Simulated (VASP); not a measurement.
All values below come from PBE GGA, VASP's PBE PAW potentials (set 64) (plane waves; VASP 6.6.1).

VASP input:

**KPOINTS**
```
Automatic mesh
0
Gamma
6 6 3
0 0 0
```

### INCAR
```
SYSTEM = ZrS2
PREC = Accurate
ENCUT = 520
EDIFF = 1E-6
NELM = 100
ALGO = Normal
LREAL = .FALSE.
LASPH = .TRUE.
ISMEAR = 0
SIGMA = 0.05
GGA = PE
LMAXMIX = 4
LWAVE = .FALSE.
LCHARG = .FALSE.
IBRION = 2
ISIF = 3
NSW = 60
EDIFFG = -0.02
```

File POSCAR:
```
ZrS2
1
    1.8433881842    -3.1928420157    -0.0000000000
    1.8433881842     3.1928420157    -0.0000000000
    0.0000000000     0.0000000000     6.4528605364
Zr S
1 2
Direct
  0.0000000000   0.0000000000   0.0000000000
  0.3333330000   0.6666670000   0.2244256291
  0.6666670000   0.3333330000   0.7755743709
```

POTCAR, in this order: Zr_sv S (PBE.64 set). Program: vasp_std.

What VASP printed:

OSZICAR:
```
       N       E                     dE             d eps       ncg     rms          rms(c)
DAV:   1     0.179066403995E+03    0.17907E+03   -0.11847E+04   544   0.135E+03
DAV:   2    -0.127948993935E+02   -0.19186E+03   -0.18889E+03   728   0.312E+02
DAV:   3    -0.234687868182E+02   -0.10674E+02   -0.10658E+02  1016   0.698E+01
DAV:   4    -0.236202132853E+02   -0.15143E+00   -0.15141E+00   720   0.842E+00
DAV:   5    -0.236278383434E+02   -0.76251E-02   -0.76249E-02   912   0.128E+00    0.162E+01
DAV:   6    -0.214821076296E+02    0.21457E+01   -0.89117E+00   632   0.166E+01    0.817E+00
DAV:   7    -0.214270328818E+02    0.55075E-01   -0.64161E-01   864   0.487E+00    0.371E+00
DAV:   8    -0.214306805175E+02   -0.36476E-02   -0.88549E-02   728   0.204E+00    0.658E-01
DAV:   9    -0.214316647646E+02   -0.98425E-03   -0.11033E-02   784   0.729E-01    0.451E-01
DAV:  10    -0.214319160107E+02   -0.25125E-03   -0.16410E-03   752   0.298E-01    0.149E-01
DAV:  11    -0.214319542244E+02   -0.38214E-04   -0.13765E-04   720   0.822E-02    0.517E-02
DAV:  12    -0.214319909628E+02   -0.36738E-04   -0.65887E-05   696   0.574E-02    0.298E-02
DAV:  13    -0.214319927771E+02   -0.18143E-05   -0.16592E-06   680   0.852E-03    0.129E-02
DAV:  14    -0.214319941099E+02   -0.13328E-05   -0.26789E-06   664   0.117E-02    0.149E-03
DAV:  15    -0.214319942208E+02   -0.11090E-06   -0.11686E-07   472   0.235E-03
   1 F= -.21431994E+02 E0= -.21431994E+02  d E =-.214320E+02
```

**OUTCAR**
```
------------------------ aborting loop because EDIFF is reached ----------------------------------------
  FORCE on cell =-STRESS in cart. coord.  units (eV):
  Direction    XX          YY          ZZ          XY          YZ          ZX
  --------------------------------------------------------------------------------------
  Total       -0.0067576     -0.0067576      0.0184519     -0.0000000     -0.0000000      0.0000000
  in kB       -0.1425374     -0.1425374      0.3892031     -0.0000000     -0.0000000      0.0000000
  external PRESSURE =       0.0347094 kB  Pullay stress =       0.0000000 kB
  volume of cell :       75.96
      direct lattice vectors                 reciprocal lattice vectors
     1.843388184 -3.192842016  0.000000000     0.271239669 -0.156600295  0.000000000
     1.843388184  3.192842016  0.000000000     0.271239669  0.156600295  0.000000000
     0.000000000  0.000000000  6.452860536     0.000000000  0.000000000  0.154970031
 POSITION                                       TOTAL-FORCE (eV/Angst)
 -----------------------------------------------------------------------------------
      0.00000      0.00000      0.00000         0.000000      0.000000     -0.000000
      1.84339      1.06428      1.44819        -0.000000     -0.000000     -0.015684
      1.84339     -1.06428      5.00467         0.000000      0.000000      0.015684
 -----------------------------------------------------------------------------------
    total drift:                                0.000000     -0.000000      0.000000
  FREE ENERGIE OF THE ION-ELECTRON SYSTEM (eV)
  ---------------------------------------------------
  free  energy   TOTEN  =       -21.4319942208 eV

  energy  without entropy=      -21.4319942208  energy(sigma->0) =      -21.43199422

 reached required accuracy - stopping structural energy minimisation
```
(Selected blocks of OUTCAR.)

Without a dispersion term in the relaxation, distances and binding between the weakly bound layers, chains or molecules are unreliable, and so is what depends on them.

The compound is ZrS2 in the 1T layered structure. It was relaxed first, which changed the volume by +13 %. The start is the result of an earlier pass.
